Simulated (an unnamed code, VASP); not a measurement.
**Two plane-wave programs on RbTe4**

```
Rb Te
1.0
     4.35586    0.00000    0.00000
     0.00000    4.35586    0.00000
     0.00000    0.00000    9.77662
Rb Te
1 4
Direct
  0.50000 0.50000 0.00000
  0.50000 0.00000 0.69024
  0.00000 0.50000 0.69024
  0.50000 0.00000 0.30976
  0.00000 0.50000 0.30976
```

Alike in both runs: functional PBE; dispersion D3(BJ); k mesh 10 × 10 × 4; occupations gaussian, width 0.1 eV; no spin polarisation.

The unnamed code relaxed the structure, and its values are those at the end. VASP's run is a single point on that final structure, the one shown.

|  | VASP | unnamed code |
| --- | --- | --- |
| version | VASP 6.6.1 | unnamed code |
| potentials or method | VASP PAW PBE potentials, release 64 (Rb_sv, Te) | scalar-relativistic, plane waves, PAW |
| plane-wave cutoff (eV) | 520 | 420 |
| valence electrons in the cell | 33 | 73 |

|  | VASP | unnamed code | unnamed code less VASP |
| --- | --- | --- | --- |
| gap on the k mesh at the Fermi level (eV) | none | none | - |
| pressure (GPa) | 0.0 | 0.0 | +0.01 |

A gap of «none» marks a metal or a gap that the smearing closes. With one functional, cell and mesh, what is left measures potentials, basis and numerics. The two sets of potentials don't hold the same shells in valence.

Caveats: pairwise dispersion overbinds metals, which lowers pressure and volume. The runs have no spin-orbit coupling, so splittings on Te are missing.

Run times:

- unnamed code: 101 s of wall time on 1 thread of an AMD EPYC 7R13 (Zen 3), started by `dft run input.yaml --threads 1 --pin off --max-ram 2048MiB --backend cpu --events-out ev --progress --plain --runs-dir out`.

Each run was timed once on a host shared with other jobs, which can slow it. The unnamed code's time covers its whole relaxation, of 4 steps. The unnamed code was a development build. These times show the scale of the cost.
